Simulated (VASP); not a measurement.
VASP runs on Ge (diamond) share one base input (PBE GGA, plane waves, VASP's PBE PAW potentials (set 64)) and change the settings named in each case.

INCAR:
```
ALGO  =  Normal
EDIFF  =  1E-6
ENCUT  =  400
GGA  =  PE
ISIF  =  2
ISMEAR  =  0
LASPH  =  T
LCHARG  =  F
LMAXMIX  =  4
LREAL  =  F
LWAVE  =  F
NELM  =  100
PREC  =  Accurate
SIGMA  =  0.05
SYSTEM  =  Ge
```

### POSCAR
```
Ge
1
    0.0000000000     2.8290000000     2.8290000000
    2.8290000000     0.0000000000     2.8290000000
    2.8290000000     2.8290000000     0.0000000000
Ge
2
Direct
  0.0000000000   0.0000000000   0.0000000000
  0.2500000000   0.2500000000   0.2500000000
```

### KPOINTS
```
Automatic mesh
0
Gamma
7 7 7
0 0 0
```

POTCAR, in this order: Ge_d (PBE.64 set). Program: vasp_std.

```tsv
change	E(σ→0) (eV/atom)	pressure (GPa)	−TS (eV)	electronic steps
base run	-4.4941	3.20	-0.0002	12
ALGO = Fast	-4.4941	3.24	-0.0002	13
ALGO = VeryFast	-4.0929	5.94	-0.0020	44
ALGO = All	-4.4941	3.21	-0.0002	14
ALGO = Damped	-4.4941	3.20	-0.0002	22
ALGO = Conjugate	-4.4941	3.21	-0.0002	14
```

Left out are runs that ran out of time, are held back, or changed the cell or the kind of run, fixed moments of cells without a moment, rows past the twelfth, gaps on odd meshes, pressures of charged cells and columns that move by less than the noise.

The compound is Ge in the diamond structure. The cell was not relaxed at this level. With ALGO = VeryFast (RMM-DIIS), VASP warned "EDDRMM: call to ZHEGV failed" and then stopped as converged on a wrong electronic state above the ground state, so that row's energy and pressure are not valid results for Ge.
